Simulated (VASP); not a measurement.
Here is the system:

```
MnAs
1.0
    1.74185    -3.01696     0.00000
    1.74185     3.01696     0.00000
    0.00000     0.00000     5.25547
Mn As
2 2
Direct
  0.00000   0.00000   0.50000
  0.00000   0.00000   0.00000
  0.33333   0.66667   0.25000
  0.66667   0.33333   0.75000
```
Starting moments (μB, in the order of the record's atoms Mn Mn As As): 1.8 1.8 -0.1 -0.1.

Calculation: LDA (Ceperley-Alder, Perdew-Zunger), VASP's LDA PAW potentials (set 64) (plane waves; VASP). Settings: 520 eV cut-off, 11×11×7 Γ-centred mesh, tetrahedra with Blöchl corrections, potentials Mn_pv As.

The cores are frozen, which limits the accuracy of field gradients.

Problem. Give the principal components of the electric field gradient (V/Å²) and the asymmetry η at each nucleus.

Solution. 
```tsv
atom	Vxx	Vyy	Vzz	η
Mn1	18.9	18.8	-37.7	0.00
Mn2	18.9	18.8	-37.7	0.00
As3	-17.9	-17.9	35.8	0.00
As4	-17.9	-17.9	35.8	0.00
```

The compound is MnAs in the NiAs type structure. It was relaxed first, which changed the volume by -19 %.
